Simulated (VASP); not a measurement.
Given:

```yaml
crystal:
  lattice:
    - [4.64511, 0.00000, 0.00000]
    - [0.00000, 4.64511, 0.00000]
    - [0.00000, 0.00000, 2.96923]
  atoms:
    - { symbol: Ti, position: [0.00000, 0.00000, 0.00000] }
    - { symbol: Ti, position: [0.50000, 0.50000, 0.50000] }
    - { symbol: O, position: [0.30495, 0.30495, 0.00000] }
    - { symbol: O, position: [0.80495, 0.19505, 0.50000] }
    - { symbol: O, position: [0.19505, 0.80495, 0.50000] }
    - { symbol: O, position: [0.69505, 0.69505, 0.00000] }
```

Method: PBE GGA, VASP's PBE PAW potentials (set 64) (plane waves; VASP). Numerical set-up: 520 eV cut-off, 6×6×8 Γ-centred mesh, tetrahedra with Blöchl corrections, potentials Ti_sv O.

Q: Tabulate the total density of states, up to the lower edge of the conduction band, (states/eV per cell) against energy (eV; zero at the valence-band maximum or, without a gap, the Fermi level).

A: 
(E (eV), DOS (states/eV)): (-9.93, 0.00); (-9.32, 0.00); (-8.71, 0.00); (-7.99, 0.00); (-7.38, 0.00); (-6.77, 0.00); (-6.16, 0.00); (-5.54, 0.09); (-4.83, 4.20); (-4.22, 7.40); (-3.61, 3.50); (-3.00, 3.83); (-2.38, 5.44); (-1.67, 5.81); (-1.06, 5.59); (-0.45, 1.27); (0.17, 0.00); (0.88, 0.00); (1.49, 0.00); (2.10, 4.68)
Within 2 eV below the valence-band maximum the largest weight inside VASP's projection spheres is O p.

The compound is TiO2 in the rutile structure. It was relaxed first.
